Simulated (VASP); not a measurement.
# BiPd (Fm-3m) in VASP: single point with PBE

Aim: the single point of BiPd with PBE.

All numbers are computed with VASP 6.6.1; they aren't measurements. Logs are shortened: lines on timing, memory, paths and dates and some standing lists are left out, and cuts for length are marked.

## (1) The cell of the first run

Symmetry: Fm-3m, No. 225, cubic system. The conventional cell has a = 5.741 Å, b = 5.741 Å, c = 5.741 Å, α = 90.00°, β = 90.00°, γ = 90.00°. Within 3.8 Å of Bi (site symmetry m-3m) lie 6 Pd at 2.87 Å. Within 3.8 Å of Pd (site symmetry m-3m) lie 6 Bi at 2.87 Å.

## (2) Single point, PBE

INCAR

```
PREC = Accurate ; ENCUT = 500
EDIFF = 1E-6 ; ISMEAR = 0
SIGMA = 0.1 ; LREAL = F
LASPH = T ; NELM = 120
ALGO = Normal ; ISIF = 2
LWAVE = F ; LCHARG = T
GGA = PE ; LELF = T
LVHAR = T ; NBANDS = 20
GGA_COMPAT = F
```

KPOINTS

```
regular mesh
0
Gamma
  6 6 6
```

POSCAR

```
BiPd
1.0
    0.0000000000      2.8703850221      2.8703850221
    2.8703850221      0.0000000000      2.8703850221
    2.8703850221      2.8703850221      0.0000000000
Bi Pd
1 1
Direct
    0.0000000000      0.0000000000      0.0000000000
    0.5000000000      0.5000000000      0.5000000000
```

Potentials or basis: VASP PAW PBE potentials, release 64 (Bi_d, Pd).

On the command line:

```sh
$ cat potpaw_PBE.64/Bi_d/POTCAR potpaw_PBE.64/Pd/POTCAR > POTCAR
$ mpirun -np 1 vasp_std > vasp.out
```

OUTCAR:

```text
PREC = Accurate
   ENCUT = 500
   EDIFF = 1E-6
   ISMEAR = 0
   LREAL = F
   LASPH = T
   NELM = 120
   ISIF = 2
   GGA = PE

 ion  position               nearest neighbor table
   1  0.000  0.000  0.000-   2 2.87   2 2.87   2 2.87   2 2.87   2 2.87   2 2.87
   2  0.500  0.500  0.500-   1 2.87   1 2.87   1 2.87   1 2.87   1 2.87   1 2.87

  LATTYP: Found a face centered cubic cell.
 ALAT       =     5.7407700442

  Lattice vectors:

 A1 = (   0.0000000000,   2.8703850221,   2.8703850221)
 A2 = (   2.8703850221,   0.0000000000,   2.8703850221)
 A3 = (   2.8703850221,   2.8703850221,   0.0000000000)

Analysis of symmetry for initial positions (statically):
=====================================================================
 Subroutine PRICEL returns:
 Original cell was already a primitive cell.

 Routine SETGRP: Setting up the symmetry group for a
 face centered cubic supercell.

 Subroutine GETGRP returns: Found 48 space group operations
 (whereof 48 operations were pure point group operations)
 out of a pool of 48 trial point group operations.

The static configuration has the point symmetry O_h .

Analysis of symmetry for dynamics (positions and initial velocities):
=====================================================================
 Subroutine PRICEL returns:
 Original cell was already a primitive cell.

 Routine SETGRP: Setting up the symmetry group for a
 face centered cubic supercell.

 Subroutine GETGRP returns: Found 48 space group operations
 (whereof 48 operations were pure point group operations)
 out of a pool of 48 trial point group operations.

The dynamic configuration has the point symmetry O_h .

 Subroutine INISYM returns: Found 48 space group operations
 (whereof 48 operations are pure point group operations),
 and found     1 'primitive' translations

----------------------------------------------------------------------------------------

                                     Primitive cell

  volume of cell :      47.2988

  direct lattice vectors                    reciprocal lattice vectors
     0.000000000  2.870385022  2.870385022    -0.174192659  0.174192659  0.174192659
     2.870385022  0.000000000  2.870385022     0.174192659 -0.174192659  0.174192659
     2.870385022  2.870385022  0.000000000     0.174192659  0.174192659 -0.174192659

  length of vectors
     4.059337427  4.059337427  4.059337427     0.301710536  0.301710536  0.301710536

  position of ions in fractional coordinates (direct lattice)
     0.000000000  0.000000000  0.000000000
     0.500000000  0.500000000  0.500000000

  ion indices of the primitive-cell ions
   primitive index   ion index
                 1           1
                 2           2

----------------------------------------------------------------------------------------

 KPOINTS: regular mesh

Automatic generation of k-mesh.
 Grid dimensions read from file:
 generate k-points for:    6    6    6

 Generating k-lattice:

  Cartesian coordinates                     Fractional coordinates (reciprocal lattice)
    -0.029032110  0.029032110  0.029032110     0.166666667  0.000000000  0.000000000
     0.029032110 -0.029032110  0.029032110     0.000000000  0.166666667  0.000000000
     0.029032110  0.029032110 -0.029032110     0.000000000  0.000000000  0.166666667

  Length of vectors
     0.050285089  0.050285089  0.050285089

  Shift w.r.t. Gamma in fractional coordinates (k-lattice)
     0.000000000  0.000000000  0.000000000

 Subroutine IBZKPT returns following result:
 ===========================================

 Found     16 irreducible k-points:

 Following reciprocal coordinates:
            Coordinates               Weight
  0.000000  0.000000  0.000000      1.000000
  0.166667  0.000000  0.000000      8.000000
  0.333333  0.000000  0.000000      8.000000
  0.500000  0.000000  0.000000      4.000000
  0.166667  0.166667  0.000000      6.000000
  0.333333  0.166667  0.000000     24.000000
[... 8 lines left out ...]
 -0.333333  0.333333  0.166667     24.000000
 -0.333333  0.500000  0.166667     12.000000
   k-points           NKPTS =     16   k-points in BZ     NKDIM =     16   number of bands    NBANDS=     20
   number of dos      NEDOS =    301   number of ions     NIONS =      2
   total plane-waves  NPLWV =  27000
   dimension x,y,z NGX =    30 NGY =   30 NGZ =   30
   dimension x,y,z NGXF=    60 NGYF=   60 NGZF=   60
   ions per type =               1   1
   NGX,Y,Z   is equivalent  to a cutoff of  12.29, 12.29, 12.29 a.u.
   NGXF,Y,Z  is equivalent  to a cutoff of  24.57, 24.57, 24.57 a.u.
 SYSTEM =  unknown system
   PREC   = accura    normal or accurate (medium, high low for compatibility)
   ISTART =      0    job   : 0-new  1-cont  2-samecut
   ICHARG =      2    charge: 1-file 2-atom 10-const
   ISPIN  =      1    spin polarized calculation?
   LNONCOLLINEAR =      F non collinear calculations
   LSORBIT =      F    spin-orbit coupling
   LASPH  =      T    aspherical Exc in radial PAW
   ENCUT  =  500.0 eV  36.75 Ry    6.06 a.u.   7.40  7.40  7.40*2*pi/ulx,y,z
   NELM   =    120;   NELMIN=  2; NELMDL= -5     # of ELM steps
   EDIFF  = 0.1E-05   stopping-criterion for ELM
   LREAL  =      F    real-space projection
[... 7 lines left out ...]
   TEBEG  =    0.0;   TEEND  =   0.0 temperature during run
   PSTRESS=    0.0 pullay stress
   NELECT =      25.0000    total number of electrons
   NUPDOWN=      -1.0000    fix difference up-down
   EMIN   =  10.00;   EMAX   =-10.00  energy-range for DOS
   EFERMI =   0.00;   METHOD = LEGACY
   ISMEAR =     0;   SIGMA  =   0.10  broadening in eV -4-tet -1-fermi 0-gaus
   EFERMI_NEDOS =   21; number of points for ismear=-14 and -15
   IALGO  =     38    algorithm
   IMIX   =      4    mixing-type and parameters
     AMIX     =   0.40;   BMIX     =  1.00
     AMIX_MAG =   1.60;   BMIX_MAG =  1.00
  volume/ion in A,a.u.               =      23.65       159.59
  Fermi-wavevector in a.u.,A,eV,Ry     =   1.323644  2.501325 23.837879  1.752035
  Thomas-Fermi vector in A             =   2.453237
   LORBIT       =      0    0 simple, 1 ext, 2 COOP (PROOUT), +10 PAW based schemes
   GGA     = PE    functional components
   LHFCALC =     F    Hartree Fock is set to
   AEXX    =    0.0000 exact exchange contribution
   IVDW    =     0    specifies the selected vdW correction
   LEPSILON=     F    determine dielectric tensor
   LRPA    =     F    only Hartree local field effects (RPA)
 non-spin polarized calculation
 Gauss-broadening in eV      SIGMA  =   0.10
  energy-cutoff  :      500.00
  volume of cell :       47.30
 maximum number of plane-waves:      1243
 NGX is ok and might be reduce to    30
   NGX = 15   NGY = 15   NGZ = 15

 number of electron      24.9999998 magnetization

 Free energy of the ion-electron system (eV)
  ---------------------------------------------------
  ext. energy  EPLUGINS =         0.00000000
  ---------------------------------------------------
  free energy    TOTEN  =        -9.38260277 eV

  energy without entropy =       -9.38074402  energy(sigma->0) =       -9.38167340

 E-fermi :   7.9189     XC(G=0): -10.9962

 val. band max:        7.7644906264   @ k =   0.3333   0.3333   0.0000
 cond. band min:       8.0079455626   @ k =   0.3333   0.3333   0.0000
 fundamental gap:      0.2434549362
 Fermi energy:         7.9188852312

 k-point     1 :       0.0000    0.0000    0.0000
  band No.  band energies     occupation
      1     -14.7702      2.00000
      2     -14.7702      2.00000
      3     -14.7422      2.00000
      4     -14.7422      2.00000
      5     -14.7422      2.00000
      6      -4.3029      2.00000
[... 12 lines left out ...]
     19      18.0903      0.00000
     20      18.1091      0.00000

 k-point     2 :       0.1667    0.0000    0.0000
  band No.  band energies     occupation
      1     -14.7665      2.00000
      2     -14.7665      2.00000
      3     -14.7398      2.00000
      4     -14.7355      2.00000
      5     -14.7355      2.00000
      6      -3.9997      2.00000
[... 12 lines left out ...]
     19      17.1300      0.00000
     20      18.7843      0.00000

 k-point     3 :       0.3333    0.0000    0.0000
  band No.  band energies     occupation
      1     -14.7615      2.00000
      2     -14.7615      2.00000
      3     -14.7351      2.00000
      4     -14.7199      2.00000
      5     -14.7199      2.00000
      6      -3.2328      2.00000
[... 12 lines left out ...]
     19      18.4951      0.00000
     20      20.2241      0.00000

 k-point     4 :       0.5000    0.0000    0.0000
  band No.  band energies     occupation
      1     -14.7598      2.00000
      2     -14.7598      2.00000
      3     -14.7328      2.00000
      4     -14.7113      2.00000
      5     -14.7113      2.00000
      6      -2.6987      2.00000
[... 12 lines left out ...]
     19      21.6038      0.00000
     20      22.4881      0.00000

 k-point     5 :       0.1667    0.1667    0.0000
  band No.  band energies     occupation
      1     -14.7661      2.00000
      2     -14.7653      2.00000
      3     -14.7463      2.00000
      4     -14.7306      2.00000
      5     -14.7306      2.00000
      6      -3.9120      2.00000
[... 12 lines left out ...]
     19      17.6769      0.00000
     20      19.7196      0.00000
[... 169 lines left out ...]
      6      -2.6715      2.00000
[... 12 lines left out ...]
     19      21.2064      0.00000
     20      21.2202      0.00000

 k-point    14 :       0.5000    0.3333    0.1667
  band No.  band energies     occupation
      1     -14.7682      2.00000
      2     -14.7541      2.00000
      3     -14.7405      2.00000
      4     -14.7144      2.00000
      5     -14.7089      2.00000
      6      -2.8457      2.00000
[... 12 lines left out ...]
     19      19.6850      0.00000
     20      21.4079      0.00000

 k-point    15 :      -0.3333    0.3333    0.1667
  band No.  band energies     occupation
      1     -14.7704      2.00000
      2     -14.7513      2.00000
      3     -14.7275      2.00000
      4     -14.7238      2.00000
      5     -14.7031      2.00000
      6      -2.5637      2.00000
[... 12 lines left out ...]
     19      19.7505      0.00000
     20      21.6291      0.00000

 k-point    16 :      -0.3333    0.5000    0.1667
  band No.  band energies     occupation
      1     -14.7760      2.00000
      2     -14.7497      2.00000
      3     -14.7433      2.00000
      4     -14.7126      2.00000
      5     -14.6976      2.00000
      6      -2.5562      2.00000
[... 12 lines left out ...]
     19      21.5203      0.00000
     20      21.5699      0.00000

------------------------ aborting loop because EDIFF is reached ----------------------------------------

  FORCE on cell =-STRESS in cart. coord.  units (eV):
  Direction    XX          YY          ZZ          XY          YZ          ZX
  --------------------------------------------------------------------------------------
  -------------------------------------------------------------------------------------
  Total       -0.0038180     -0.0038180     -0.0038180      0.0000000     -0.0000000      0.0000000
  in kB       -0.1293286     -0.1293286     -0.1293286      0.0000000     -0.0000000      0.0000000
  external PRESSURE =      -0.1293286 kB  Pullay stress =       0.0000000 kB

 VOLUME and BASIS-vectors are now :
 -----------------------------------------------------------------------------
  energy-cutoff  :      500.00
  volume of cell :       47.30
      direct lattice vectors                 reciprocal lattice vectors
     0.000000000  2.870385022  2.870385022    -0.174192659  0.174192659  0.174192659
     2.870385022  0.000000000  2.870385022     0.174192659 -0.174192659  0.174192659
     2.870385022  2.870385022  0.000000000     0.174192659  0.174192659 -0.174192659

 POSITION                                       TOTAL-FORCE (eV/Angst)
 -----------------------------------------------------------------------------------
      0.00000      0.00000      0.00000         0.000000      0.000000      0.000000
      2.87039      2.87039      2.87039        -0.000000     -0.000000     -0.000000
 -----------------------------------------------------------------------------------
    total drift:                                0.000000      0.000000      0.000000

  FREE ENERGIE OF THE ION-ELECTRON SYSTEM (eV)
  ---------------------------------------------------
  free  energy   TOTEN  =        -9.3826027720 eV

  energy  without entropy=       -9.3807440209  energy(sigma->0) =       -9.38167340
```

Run time: 21 s. Hardware: 1 thread of Intel Xeon 8481C, shared host; peak memory 0.17 GiB.

Results:

```yaml
Free_energy: -9.3826 eV
Pressure: 0.0 GPa
Band_gap_on_the_k_mesh: zero (an odd number of electrons rules out a gap without spin polarisation)
```

Caveat: spin-orbit coupling is left out, which moves the levels of the heavy elements.

The gap in the log of VASP goes by the Fermi energy; the results here count the filled bands.